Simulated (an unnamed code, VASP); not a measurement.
**Nb2CCl2: VASP beside the unnamed code**

```
CELL_PARAMETERS angstrom
3.17512 0.00000 0.00000
-1.58756 2.74973 0.00000
0.00000 0.00000 34.00000
ATOMIC_POSITIONS crystal
Nb 0.33333 0.66667 0.53766
Nb 0.66667 0.33333 0.46234
C 0.00000 0.00000 0.50000
Cl 0.66667 0.33333 0.58889
Cl 0.33333 0.66667 0.41111
```

The cell was built by a generator and needn't be a form met in nature.

Alike in both runs: task single point; functional PBE; dispersion D3(BJ); k mesh 6 × 6 × 1; occupations gaussian, width 0.1 eV; no spin polarisation.

|  | VASP | unnamed code |
| --- | --- | --- |
| version | VASP 6.6.1 | unnamed code |
| potentials or method | VASP PAW PBE potentials, release 64 (Nb_sv, C, Cl) | scalar-relativistic, plane waves, PAW |
| plane-wave cutoff (eV) | 520 | 420 |
| valence electrons in the cell | 44 | 44 |

The unnamed code gave:

```
gap on the k mesh at the Fermi level (eV)  : none
rms of the force components (eV/Å)         : 1.051
work function, face that differs most (eV) : 3.63
```

Q: Estimate VASP's values.

A: gap on the k mesh at the Fermi level (eV): none; rms of the force components (eV/Å): 1.060; work function, face that differs most (eV): 3.47.

Atom by atom the forces differ by 0.011 eV/Å (rms over components). A gap of «none» marks a metal or a gap that the smearing closes. With one functional, cell and mesh, what is left measures potentials, basis and numerics. The unnamed code warned: «slab_cell_height_set».

Caveats: the k mesh is coarse (spacing up to 0.38 Å⁻¹), so the values aren't converged.

Cost of the runs:

- unnamed code: 6 s of wall time on 1 thread of an Arm Neoverse V1, started by `dft run input.yaml --threads 1 --pin off --max-ram 3072MiB --backend cpu --events-out ev --progress --plain --runs-dir out`.

Each time is that of a single run on a host shared with other jobs, which can slow it. A run may also have computed things that aren't shown. The unnamed code was a development build.
